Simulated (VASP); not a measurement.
These are optB86b-vdW, VASP's PBE PAW potentials (set 64) (plane waves; VASP) values and carry that method's errors.

A VASP calculation is set up with these files.

**KPOINTS**
```
Automatic mesh
0
gamma
  6 6 6
```

File POSCAR:
```
KTaO3
1
    4.0464749035     0.0000000000     0.0000000000
    0.0000000000     4.0464749035     0.0000000000
    0.0000000000     0.0000000000     4.0464749035
K Ta O
1 1 3
Direct
  0.0000000000   0.0000000000   0.0000000000
  0.5000000000   0.5000000000   0.5000000000
  0.5000000000   0.0000000000   0.5000000000
  0.0000000000   0.5000000000   0.5000000000
  0.5000000000   0.5000000000   0.0000000000
```

**INCAR**
```
SYSTEM = KTaO3
PREC = Accurate
ENCUT = 520
EDIFF = 1E-7
NELM = 100
ALGO = Normal
LREAL = .FALSE.
LASPH = .TRUE.
ISMEAR = 0
SIGMA = 0.05
GGA = MK
PARAM1 = 0.1234
PARAM2 = 1.0
LUSE_VDW = .TRUE.
AGGAC = 0.0
LMAXMIX = 6
LWAVE = .FALSE.
LCHARG = .FALSE.
ISIF = 2
```

POTCAR, in this order: K_sv Ta_pv O (PBE.64 set). Program: vasp_std.

Unless said otherwise, spin-orbit coupling is left out, though it shifts the bands of the heavy elements here.

**Question.** Estimate the energy per atom (σ→0), pressure, band gap (on the k-mesh).

**Answer.** 
```yaml
energy per atom (σ→0): -619.6 kJ/mol of atoms
band gap (on the k-mesh): 2.07 eV
pressure: -5.51 GPa
```

File OSZICAR:
```
...
DAV:   9    -0.321094438055E+02    0.97576E-02   -0.31466E-02  1229   0.134E+00    0.263E-01
DAV:  10    -0.321086050595E+02    0.83875E-03   -0.10474E-02  1252   0.722E-01    0.511E-02
DAV:  11    -0.321086516680E+02   -0.46609E-04   -0.55166E-04  1208   0.179E-01    0.350E-02
DAV:  12    -0.321086782811E+02   -0.26613E-04   -0.42096E-05  1371   0.558E-02    0.109E-02
DAV:  13    -0.321086775150E+02    0.76612E-06   -0.83219E-06  1212   0.247E-02    0.391E-03
DAV:  14    -0.321086775024E+02    0.12546E-07   -0.10209E-06  1262   0.741E-03    0.132E-03
DAV:  15    -0.321086774845E+02    0.17908E-07   -0.93773E-08   819   0.242E-03
   1 F= -.32108677E+02 E0= -.32108677E+02  d E =-.402440E-16
```

The compound is KTaO3 in the cubic perovskite structure. This cell is one point of a volume scan, at 1.03 of the reference volume.
